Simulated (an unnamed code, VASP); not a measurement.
# Zr4SeS7 (1T-ZrS2 zigzag nanoribbon, bare edges, Se on S sites): VASP beside the unnamed code

Wanted: the spread between two codes on one cell, functional and k mesh. The cell is taken from a series of runs on this material, whose earlier steps may have relaxed, scaled, displaced or heated it; both programs get it as it stands.

Program: the unnamed code. Level of theory: plane waves, with VASP 6.6.1 beside it; PBE. Results are calculated unless marked as measured.

## (1) Starting point

The cell holds 60 atoms: 20 Zr, 35 S and 5 Se. Cell: a = 14.640 Å, b = 24.792 Å, c = 12.920 Å, α = 90.0°, β = 90.0°, γ = 90.0°. It derives from ZrS2 (1T-ZrS2). 1T-ZrS2 (a = 3.66 A), rectangular cell with x along the zigzag direction; strip 15 A wide, 4 periods, 5 of 40 S replaced by Se at random; (so at first; earlier steps may have moved the atoms), displaced by a Gaussian of 0.02 A. Vacuum lies along b and c. The structure's axis is a.

## (2) VASP: single point, PBE

A single point takes one fixed geometry, so differences don't come from the geometry; what else differs is listed under the comparison.

Lines of VASP's logs that name or quote its potential files are left out.

Contents of INCAR:

```
SYSTEM = Zr4SeS7
PREC = Accurate
ENCUT = 400
EDIFF = 1E-06
NELM = 120
ISMEAR = 0
SIGMA = 0.025
LREAL = Auto
ALGO = Normal
GGA = PE
NBANDS = 288
LASPH = .TRUE.
LORBIT = 11
LWAVE = .FALSE.
LCHARG = .FALSE.
ISIF = 2
GGA_COMPAT = .FALSE.
NCORE = 2
```

Contents of POSCAR:

```
Zr4SeS7
1.0
   14.6400000000      0.0000000000      0.0000000000
    0.0000000000     24.7917100000      0.0000000000
    0.0000000000      0.0000000000     12.9200000000
Zr S Se
20 35 5
Direct
    0.0000600000      0.2078900000      0.4856500000
    0.1312200000      0.3257000000      0.4936100000
    0.0015000000      0.4536400000      0.4994500000
    0.1253100000      0.5871400000      0.4976000000
    0.0051700000      0.7200600000      0.4958700000
    0.2813900000      0.2143000000      0.4834100000
    0.3802000000      0.3363200000      0.5014800000
    0.2469600000      0.4593400000      0.5008900000
    0.3718500000      0.5917300000      0.5102300000
    0.2445600000      0.7196400000      0.4869400000
    0.4995700000      0.2125300000      0.5103200000
    0.6232200000      0.3384000000      0.5012000000
    0.5024500000      0.4646800000      0.5086900000
    0.6248500000      0.5911100000      0.5157600000
    0.4910200000      0.7193100000      0.5113300000
    0.7184600000      0.2138600000      0.4889200000
    0.8723100000      0.3252200000      0.4945500000
    0.7528300000      0.4606700000      0.5065000000
    0.8817100000      0.5878000000      0.5108400000
    0.7590000000      0.7114500000      0.5044200000
    0.0013100000      0.2770200000      0.6120100000
    0.1353900000      0.2200900000      0.3850200000
    0.1268300000      0.4052700000      0.6093300000
    0.0007200000      0.3624700000      0.3838200000
    0.0020100000      0.5355000000      0.6134000000
    0.1241900000      0.4944800000      0.3867400000
    0.9987700000      0.6244600000      0.3887200000
    0.0606600000      0.7973400000      0.6096300000
    0.1217800000      0.7421800000      0.3682100000
    0.2570600000      0.2807300000      0.6136300000
    0.3919300000      0.2506500000      0.3696800000
    0.2527300000      0.3706200000      0.3858200000
    0.2500900000      0.5399700000      0.6155100000
    0.3713800000      0.6745100000      0.6192400000
    0.2522100000      0.6235800000      0.3865200000
    0.2001900000      0.7973700000      0.6058400000
    0.3775400000      0.7630100000      0.4051400000
    0.5023500000      0.2880500000      0.6224500000
    0.6094700000      0.2505800000      0.3729400000
    0.6271700000      0.4143400000      0.6208200000
    0.5006600000      0.3762000000      0.3880100000
    0.4989700000      0.5439800000      0.6246800000
    0.6272700000      0.5018400000      0.3973300000
    0.6309100000      0.6742800000      0.6213400000
    0.5019000000      0.6300200000      0.4004500000
    0.5442100000      0.8026800000      0.6109400000
    0.7433200000      0.2822900000      0.6151600000
    0.8623600000      0.2184500000      0.3886100000
    0.8765700000      0.4057000000      0.6100700000
    0.7500700000      0.3711000000      0.3873900000
    0.7537900000      0.5405700000      0.6211800000
    0.8795100000      0.6700600000      0.6192400000
    0.7513600000      0.6272000000      0.3962700000
    0.6597800000      0.8039900000      0.5181400000
    0.8723000000      0.7729100000      0.4343200000
    0.1267600000      0.6664000000      0.6264800000
    0.3747600000      0.4135000000      0.6347200000
    0.3779400000      0.4996600000      0.3790000000
    0.6286300000      0.7570900000      0.3724700000
    0.8755300000      0.4973800000      0.3753800000
```

Contents of KPOINTS:

```
Automatic mesh
0
Gamma
1 1 1
0 0 0
```

PAW data sets: Zr_sv, S and Se (PBE family, release 64).

Command:

```
$ mpirun -np 8 vasp_gam
```

Numbers of over 12 decimals in the logs are rounded to 6 here.

What it wrote:

```text
[banner, memory and clock lines left out]
running    8 mpi-ranks, on    1 nodes
[...]
LDA part: xc-table for (Slater+PW92), standard interpolation
 POSCAR, INCAR and KPOINTS ok, starting setup
[...]
entering main loop
       N       E                     dE             d eps       ncg     rms          rms(c)
DAV:   1     0.467702403906E+04    0.46770E+04   -0.19974E+05   712   0.113E+03
DAV:   2     0.250828526246E+03   -0.44262E+04   -0.43235E+04   824   0.301E+02
DAV:   3    -0.392290873524E+03   -0.64312E+03   -0.63681E+03   704   0.103E+02
DAV:   4    -0.443358668511E+03   -0.51068E+02   -0.50811E+02   952   0.311E+01
[...]
DAV:  34    -0.405303104686E+03   -0.27700E-05   -0.15329E-07   408   0.407E-04    0.262E-04
DAV:  35    -0.405303105839E+03   -0.11521E-05   -0.75701E-08   360   0.297E-04    0.243E-04
DAV:  36    -0.405303106383E+03   -0.54399E-06   -0.29938E-08   352   0.231E-04
   1 F= -.40530311E+03 E0= -.40529617E+03  d E =-.138803E-01
```

Hardware: 8 MPI ranks of Intel Xeon 6975P-C (Granite Rapids), shared host.

From OUTCAR (step 2):

```text
  Total        6.7309100     -1.4172273     -0.3470284      0.0525584      0.0083487      0.1593834
  in kB        2.2997164     -0.4842170     -0.1185675      0.0179574      0.0028525      0.0544557
  external PRESSURE =       0.5656440 kB  Pullay stress =       0.0000000 kB

 POSITION                                       TOTAL-FORCE (eV/Angst)
 -----------------------------------------------------------------------------------
      0.00088      5.15395      6.27460         0.015403     -0.008962      0.016834
      1.92106      8.07466      6.37744        -0.006262     -0.014016      0.006853
      0.02196     11.24651      6.45289         0.007714     -0.007058      0.002580
      1.83454     14.55620      6.42899         0.005108     -0.001576      0.005112
      0.07569     17.85152      6.40664        -0.004296      0.004234     -0.001609
      4.11955      5.31286      6.24566        -0.006942      0.003115     -0.013900
      5.56613      8.33795      6.47912        -0.008246     -0.006781     -0.034092
      3.61549     11.38782      6.47150        -0.025187      0.008528      0.014968
      5.44388     14.67000      6.59217        -0.009439      0.007797      0.004303
      3.58036     17.84111      6.29126         0.003928      0.000636      0.001474
      7.31370      5.26898      6.59333         0.005155     -0.022624      0.010639
      9.12394      8.38951      6.47550         0.001168     -0.003345      0.024464
      7.35587     11.52021      6.57227        -0.002769     -0.004838     -0.005744
      9.14780     14.65463      6.66362         0.004256      0.001083     -0.000058
[...]
-----------------------------------------------------------------------------------
    total drift:                               -0.011206     -0.012166     -0.013236

  FREE ENERGIE OF THE ION-ELECTRON SYSTEM (eV)
  ---------------------------------------------------
  free  energy   TOTEN  =      -405.3031063826 eV

  energy  without entropy=     -405.2892260570  energy(sigma->0) =     -405.29616622

[... 2 further parts left out ...]
[key lines of the parts left out:]
E-fermi :  -1.8208
```

The gap is under twice the smearing width, so the edge states are partly filled and the run can't tell a small gap from a semimetal.

[end of part 1 of 2]

[Lines on the potential files, build, host, timing and source positions are cut from VASP's logs without a mark.]

[Logs are printed without paths, hosts, clocks, repeated set-up lines and the standing remarks that a program may print on its own settings, such as how far it seeks lower states.]

[Hosts, paths, dates, database ids (printed as entryN), source tags and the programs' standing remarks are cut or masked in the printed files.]

[VASP runs that did not converge can be left out without a line of their own.]
